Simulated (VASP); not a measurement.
Level of theory: PBEsol GGA, VASP's PBE PAW potentials (set 64) (plane waves; VASP).

The input files of a VASP run:

### POSCAR
```
MgO
1
    0.0000000000     2.0654263001     2.0654263001
    2.0654263001    -0.0000000000     2.0654263001
    2.0654263001     2.0654263001    -0.0000000000
Mg O
1 1
Direct
  0.0000000000   0.0000000000   0.0000000000
  0.5000000000   0.5000000000   0.5000000000
```

KPOINTS:
```
Automatic mesh
0
Gamma
10 10 10
0 0 0
```

INCAR:
```
NSW = 40
EDIFFG = -0.01
NELM = 100   ! most electronic steps
ALGO = Normal   ! blocked Davidson
ENCUT = 600   ! plane-wave cut-off (eV)
IBRION = 2   ! conjugate gradients
EDIFF = 1E-7   ! SCF stop (eV)
PSTRESS = 100
LWAVE = .FALSE.
LCHARG = .FALSE.
SIGMA = 0.05   ! width (eV)
SYSTEM = MgO
PREC = Accurate
GGA = PS
LREAL = .FALSE.
ISMEAR = 0   ! Gaussian
LASPH = .TRUE.   ! aspherical one-centre terms
ISIF = 3   ! ions, shape and volume
```

POTCAR, in this order: Mg O (PBE.64 set). Program: vasp_std.

### Question
Predict the energy per atom (σ→0, without the PV term) and band gap (on the k-mesh).

### Answer

| Property | Result |
|---|---|
| energy per atom (σ→0) | -602.2 kJ/mol-atom |
| band gap (on the k-mesh) | 5.22 eV |

### OSZICAR
```
...
DAV:   6    -0.125198540462E+02    0.13665E+01   -0.84148E+00   752   0.208E+01    0.216E+00
DAV:   7    -0.124959243028E+02    0.23930E-01   -0.29289E-02   792   0.233E+00    0.127E+00
DAV:   8    -0.124829855661E+02    0.12939E-01   -0.17424E-02   776   0.208E+00    0.129E-01
DAV:   9    -0.124829268138E+02    0.58752E-04   -0.28247E-04  1104   0.153E-01    0.643E-02
DAV:  10    -0.124829658715E+02   -0.39058E-04   -0.39724E-05   776   0.745E-02    0.328E-03
DAV:  11    -0.124829657576E+02    0.11390E-06   -0.11928E-06  1008   0.838E-03    0.155E-03
DAV:  12    -0.124829658158E+02   -0.58179E-07   -0.40599E-08   480   0.246E-03
   1 F= -.11383078E+02 E0= -.11383078E+02  d E =-.113831E+02
```

The compound is MgO in the rock salt structure. It was relaxed first under an external pressure of 10 GPa. With PSTRESS set, F and E0 in the last line of OSZICAR include the PV term (an enthalpy), while the energy in the table doesn't.
